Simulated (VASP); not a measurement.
Input for VASP

POSCAR:
```
IrS
1
    3.7847350000     0.0000000000     0.0000000000
   -1.8923670000     3.2776760000     0.0000000000
    0.0000000000     0.0000000000     5.2749940000
Ir S
2 2
Direct
  0.0000000000   0.0000000000   0.0000000000
  0.0000000000   0.0000000000   0.5000000000
  0.3333330000   0.6666670000   0.2500000000
  0.6666670000   0.3333330000   0.7500000000
```

File KPOINTS:
```
Automatic mesh
0
Gamma
2 2 2
0 0 0
```

### INCAR
```
SYSTEM = IrS
PREC = Accurate
ENCUT = 400
EDIFF = 1E-6
NELM = 25
ALGO = VeryFast
LREAL = .FALSE.
LASPH = .TRUE.
ISMEAR = 0
SIGMA = 0.05
GGA = PE
LMAXMIX = 6
LWAVE = .FALSE.
LCHARG = .FALSE.
ISIF = 2
HFSCREEN = 0.2
AEXX = 0.25
LHFCALC = .TRUE.
PRECFOCK = Fast
ISYM = 3
```

POTCAR, in this order: Ir S (PBE.64 set). Program: vasp_std.

Output

**standard output**
```
 POSCAR found type information on POSCAR IrS
 POSCAR found :  2 types and       4 ions
 Reading from existing POTCAR
 Reading from existing POTCAR
 LDA part: xc-table for (Slater+PW92), standard interpolation
 POSCAR, INCAR and KPOINTS ok, starting setup
 WAVECAR not read
 entering main loop
       N       E                     dE             d eps       ncg     rms          rms(c)
RMM:   1    -0.454573780514E+04   -0.45457E+04   -0.96032E+03    76   0.107E+03
RMM:   2    -0.479161150938E+04   -0.24587E+03   -0.25986E+03    76   0.307E+02
RMM:   3    -0.483345353461E+04   -0.41842E+02   -0.51421E+02    76   0.131E+02
RMM:   4    -0.484367183319E+04   -0.10218E+02   -0.11973E+02    76   0.924E+01
RMM:   5    -0.484871337361E+04   -0.50415E+01   -0.59251E+01    76   0.592E+01
RMM:   6    -0.485087326082E+04   -0.21599E+01   -0.28165E+01    76   0.427E+01
RMM:   7    -0.485188246768E+04   -0.10092E+01   -0.14410E+01    76   0.287E+01
RMM:   8    -0.485239280979E+04   -0.51034E+00   -0.80648E+00    76   0.224E+01
RMM:   9    -0.485318361804E+04   -0.79081E+00   -0.10127E+01   242   0.158E+01
RMM:  10    -0.485308423972E+04    0.99378E-01   -0.18125E+00   259   0.523E+00
RMM:  11    -0.485309678899E+04   -0.12549E-01   -0.15895E+00   268   0.473E+00
RMM:  12    -0.485306668447E+04    0.30105E-01   -0.13459E+00   268   0.454E+00    0.416E+01
RMM:  13     0.667347044345E+02    0.49198E+04   -0.85428E+01   300   0.822E+01    0.202E+01
RMM:  14     0.681679160994E+02    0.14332E+01   -0.19759E+01   292   0.328E+01    0.881E+00
RMM:  15     0.689264659000E+02    0.75855E+00   -0.16440E+00   260   0.813E+00    0.392E+00
RMM:  16     0.691293435500E+02    0.20288E+00   -0.12031E+00   261   0.544E+00    0.204E+00
RMM:  17     0.691574028674E+02    0.28059E-01   -0.16589E+00   264   0.460E+00    0.133E+00
RMM:  18     0.691768624255E+02    0.19460E-01   -0.14502E+00   262   0.490E+00    0.122E+00
RMM:  19     0.692095734102E+02    0.32711E-01   -0.16753E+00   269   0.571E+00    0.959E-01
RMM:  20     0.692070532147E+02   -0.25202E-02   -0.16338E+00   269   0.532E+00    0.585E-01
RMM:  21     0.691992307128E+02   -0.78225E-02   -0.16003E+00   268   0.465E+00    0.822E-01
RMM:  22     0.692096460004E+02    0.10415E-01   -0.15438E+00   270   0.506E+00    0.923E-01
RMM:  23     0.692012157962E+02   -0.84302E-02   -0.16835E+00   274   0.538E+00    0.109E+00
RMM:  24     0.691899346971E+02   -0.11281E-01   -0.16023E+00   273   0.567E+00    0.161E+00
RMM:  25     0.691960585208E+02    0.61238E-02   -0.18702E+00   281   0.685E+00

 -----------------------------------------------------------------------------
|                                                                             |
|           W    W    AA    RRRRR   N    N  II  N    N   GGGG   !!!           |
|           W    W   A  A   R    R  NN   N  II  NN   N  G    G  !!!           |
|           W    W  A    A  R    R  N N  N  II  N N  N  G       !!!           |
|           W WW W  AAAAAA  RRRRR   N  N N  II  N  N N  G  GGG   !            |
|           WW  WW  A    A  R   R   N   NN  II  N   NN  G    G                |
|           W    W  A    A  R    R  N    N  II  N    N   GGGG   !!!           |
|                                                                             |
|     The electronic self-consistency was not achieved in the given           |
|     number of steps (NELM). The forces and other quantities evaluated       |
|     might not be reliable so examine the results carefully. If you find     |
|     spurious results, we suggest increasing NELM, if you were close to      |
|     convergence or switching to a different ALGO or adjusting the           |
|     density mixing parameters otherwise.                                    |
|                                                                             |
 -----------------------------------------------------------------------------

   1 F= 0.69196059E+02 E0= 0.69200917E+02  d E =-.971683E-02
```

File OUTCAR:
```
------------------------ aborting loop EDIFF was not reached (unconverged)  ----------------------------
  FORCE on cell =-STRESS in cart. coord.  units (eV):
  Direction    XX          YY          ZZ          XY          YZ          ZX
  --------------------------------------------------------------------------------------
  Total      -46.5991369    -46.5991182    -43.4921976     -0.0000071      0.0000000      0.0000000
  in kB    -1140.9457308  -1140.9452737  -1064.8745993     -0.0001740      0.0000000      0.0000000
  external PRESSURE =   -1115.5885346 kB  Pullay stress =       0.0000000 kB
  volume of cell :       65.44
      direct lattice vectors                 reciprocal lattice vectors
     3.784735000  0.000000000  0.000000000     0.264219291  0.152547069  0.000000000
    -1.892367000  3.277676000  0.000000000     0.000000000  0.305094219  0.000000000
     0.000000000  0.000000000  5.274994000     0.000000000  0.000000000  0.189573675
 POSITION                                       TOTAL-FORCE (eV/Angst)
 -----------------------------------------------------------------------------------
      0.00000      0.00000      0.00000         0.000000      0.000000      0.000000
      0.00000      0.00000      2.63750        -0.000000      0.000000      0.000000
     -0.00000      2.18512      1.31875         0.000000     -0.000000      0.000000
      1.89237      1.09256      3.95625        -0.000000      0.000000      0.000000
 -----------------------------------------------------------------------------------
    total drift:                                0.014184      0.010507      0.019379
  FREE ENERGIE OF THE ION-ELECTRON SYSTEM (eV)
  ---------------------------------------------------
  free  energy   TOTEN  =        69.1960585208 eV

  energy  without entropy=       69.2057753545  energy(sigma->0) =       69.20091694

  exchange ACFDT corr.  =        -0.04708258  see jH, gK, PRB 81, 115126
```
(Selected blocks of OUTCAR.)

Q: Read input and log: which fault does this run have?
A. IBRION is misspelt, so VASP ignores the line and takes its default
B. a hybrid functional was run with ALGO = VeryFast
C. the Γ-only program was given a k-mesh
D. NELM is too small, so the electronic loop ends before EDIFF is met

A: B, a hybrid functional was run with ALGO = VeryFast. Convergence was not reached. Against the sound run, the energy per atom (σ→0) rises by 25.068 eV/atom; the pressure drops by 97.55 GPa.

To mend it, set ALGO = Normal.

The mended run (HSE06 screened hybrid, plane waves, VASP's PBE PAW potentials (set 64)) converges, and its OSZICAR ends with
```
   1 F= -.31076412E+02 E0= -.31071591E+02  d E =-.964165E-02
```

The structure was generated: IrS was put into the NiAs type (P6_3/mmc), which need not be its known phase. The cell was not relaxed at this level.
